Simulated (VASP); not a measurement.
Computed with LDA (Ceperley-Alder, Perdew-Zunger), VASP's LDA PAW potentials (set 64) (plane waves; VASP).

The input files of a VASP run:

### INCAR
```
SYSTEM = MgO
PREC = Accurate; ENCUT = 520; LREAL = F
LASPH = T
EDIFF = 1E-8; NELM = 100; ALGO = Normal
ISMEAR = 0; SIGMA = 0.01
LWAVE = F; LCHARG = F
LEPSILON = T
```

**POSCAR**
```
MgO
1
    0.0000000000     2.1134506006     2.1134506006
    2.1134506006     0.0000000000     2.1134506006
    2.1134506006     2.1134506006     0.0000000000
Mg O
1 1
Direct
  0.0000000000   0.0000000000   0.0000000000
  0.5000000000   0.5000000000   0.5000000000
```

File KPOINTS:
```
Regular mesh
0
Gamma
  11 11 11
```

POTCAR, in this order: Mg O (LDA.64 set). Program: vasp_std.

Output

OUTCAR:
```


 HEAD OF MICROSCOPIC STATIC DIELECTRIC TENSOR (INDEPENDENT PARTICLE, excluding Hartree and local field effects)
 ------------------------------------------------------
           3.280778    -0.000000     0.000000
           0.000000     3.280778    -0.000000
          -0.000000     0.000000     3.280778
 ------------------------------------------------------

 MACROSCOPIC STATIC DIELECTRIC TENSOR (including local field effects in DFT)
 ------------------------------------------------------
           3.162853    -0.000000     0.000000
          -0.000000     3.162853     0.000000
          -0.000000    -0.000000     3.162853
 ------------------------------------------------------

 PIEZOELECTRIC TENSOR (including local field effects)  for field in x, y, z        (e  Angst)
          XX          YY          ZZ          XY          YZ          ZX
  --------------------------------------------------------------------------------
  x     0.00000     0.00000     0.00000     0.00000     0.00000     0.00000
  y     0.00000     0.00000     0.00000     0.00000     0.00000     0.00000
  z     0.00000     0.00000     0.00000     0.00000     0.00000     0.00000

 PIEZOELECTRIC TENSOR (including local field effects)  for field in x, y, z        (C/m^2)
          XX          YY          ZZ          XY          YZ          ZX
  --------------------------------------------------------------------------------
  x     0.00000     0.00000     0.00000     0.00000     0.00000     0.00000
  y     0.00000     0.00000     0.00000     0.00000     0.00000     0.00000
  z     0.00000     0.00000     0.00000     0.00000     0.00000     0.00000

 BORN EFFECTIVE CHARGES (including local field effects) (in |e|, cummulative output)
 ---------------------------------------------------------------------------------
 ion    1
    1     1.97296    -0.00000     0.00000
    2     0.00000     1.97296     0.00000
    3     0.00000     0.00000     1.97296
 ion    2
    1    -1.97296     0.00000     0.00000
    2    -0.00000    -1.97296     0.00000
    3     0.00000     0.00000    -1.97296
```
(Selected blocks of OUTCAR.)

The compound is MgO in the rock salt structure. This cell is one point of a volume scan, at 1.06 of the reference volume.
